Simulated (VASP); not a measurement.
Data:

```xyz
1
Lattice="0.0000 2.6918 2.6918 2.6918 0.0000 2.6918 2.6918 2.6918 0.0000" Properties=species:S:1:pos:R:3 pbc="T T T"
Yb     0.0000     0.0000     0.0000
```

All values below come from r2SCAN meta-GGA, VASP's PBE PAW potentials (set 64) (plane waves; VASP). Numerical set-up: 480 eV cut-off, 12×12×12 Γ-centred mesh, first-order Methfessel-Paxton smearing of 0.10 eV, potentials Yb_2.

The 4f electrons are frozen in the core as the full shell of divalent Yb, so 4f levels and any change of valence under pressure are missing. Energy and stress use the plane-wave basis of the starting cell.

### Question
The ions, cell shape and volume at an external pressure of 5.0 GPa are relaxed. Which structure does the run end with?

### Answer

```xyz
1
Lattice="0.0000 2.5063 2.5063 2.5063 0.0000 2.5063 2.5063 2.5063 0.0000" Properties=species:S:1:pos:R:3 pbc="T T T"
Yb     5.0126     2.5063     2.5063
```
Space group Fm-3m (225), at a tolerance of 0.03 Å.

### Question
How do energy and volume change from the first to the last step?

### Answer
The energy (σ→0) changes by +100.4 meV/atom and the volume by -19.3 %, in 4 ionic steps.

The crystal is elemental Yb in the fcc structure. Real Yb turns bcc at around this pressure, a change that this run doesn't test. This run relaxes it under an external pressure of 5 GPa. Symmetry was kept, so distortions that lower it aren't found.
